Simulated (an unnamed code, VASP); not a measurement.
# YB7: VASP beside the unnamed code

INCAR

```
SYSTEM = YB7
PREC = Accurate
ENCUT = 520
EDIFF = 1E-6
ISMEAR = 0
SIGMA = 0.1
LREAL = .False.
LASPH = .True.
NELM = 80
ALGO = Normal
ISIF = 2
LWAVE = .False.
LCHARG = .False.
GGA = PE
NBANDS = 26
```

KPOINTS

```
regular mesh
0
Gamma
  4 4 4
  0 0 0
```

POSCAR

```
YB7
1.0
    0.0000000000      3.3389939800      3.3389939800
    3.3389939800      0.0000000000      3.3389939800
    3.3389939800      3.3389939800      0.0000000000
Y B
1 7
Direct
    0.5000000000      0.5000000000      0.5000000000
    0.0000000000      0.0000000000      0.0000000000
    0.0000000000      0.5000000000      0.0000000000
    0.5000000000      0.0000000000      0.0000000000
    0.0000000000      0.5000000000      0.5000000000
    0.5000000000      0.0000000000      0.5000000000
    0.0000000000      0.0000000000      0.5000000000
    0.5000000000      0.5000000000      0.0000000000
```

Input for the unnamed code:

```yaml
crystal:
  lattice:
    - [0.0, 3.33899398, 3.33899398]
    - [3.33899398, 0.0, 3.33899398]
    - [3.33899398, 3.33899398, 0.0]
  atoms:
    - { symbol: "Y", position: [0.5, 0.5, 0.5] }
    - { symbol: B, position: [0.0, 0.0, 0.0] }
    - { symbol: B, position: [0.0, 0.5, 0.0] }
    - { symbol: B, position: [0.5, 0.0, 0.0] }
    - { symbol: B, position: [0.0, 0.5, 0.5] }
    - { symbol: B, position: [0.5, 0.0, 0.5] }
    - { symbol: B, position: [0.0, 0.0, 0.5] }
    - { symbol: B, position: [0.5, 0.5, 0.0] }
basis:
  ecutwfc: 420
kpoints:
  mp_grid: { grid: [4, 4, 4] }
hamiltonian:
  xc: pbe
scf:
  occupations: { method: gaussian, width: 0.1 }
  lower_state_search: "off"
output:
  forces: true
  stress: true
  eigenvalues: true
```

Change from the starting cell: species swapped into the LiPt7 type (Fm-3m, No. 225).

Alike in both runs: task single point; functional PBE; k mesh 4 × 4 × 4; occupations gaussian, width 0.1 eV; no spin polarisation.

```csv
,VASP,unnamed code
version,VASP 6.6.1,unnamed code
potentials or method,"VASP PAW PBE potentials, release 64 (Y_sv, B)","scalar-relativistic, plane waves, PAW"
plane-wave cutoff (eV),520,420
valence electrons in the cell,32,32
```

|  | VASP | unnamed code | unnamed code less VASP |
| --- | --- | --- | --- |
| gap on the k mesh at the Fermi level (eV) | none | none | - |
| pressure (GPa) | 1.1 | 1.4 | +0.38 |

A gap of «none» marks a metal or a gap that the smearing closes.

Caveats: the k mesh is coarse (spacing up to 0.41 Å⁻¹), so the values aren't converged.

Cost of the runs:

- unnamed code: 1.2 s of wall time on 1 thread of an Arm Neoverse V2, started by `dft run input.yaml --threads 1 --pin off --max-ram 2048MiB --backend cpu --events-out ev --progress --plain --runs-dir out`.

Each time is that of a single run on a host shared with other jobs, which can slow it. A run may also have computed things that aren't shown. The unnamed code was a development build. These times show the scale of the cost.
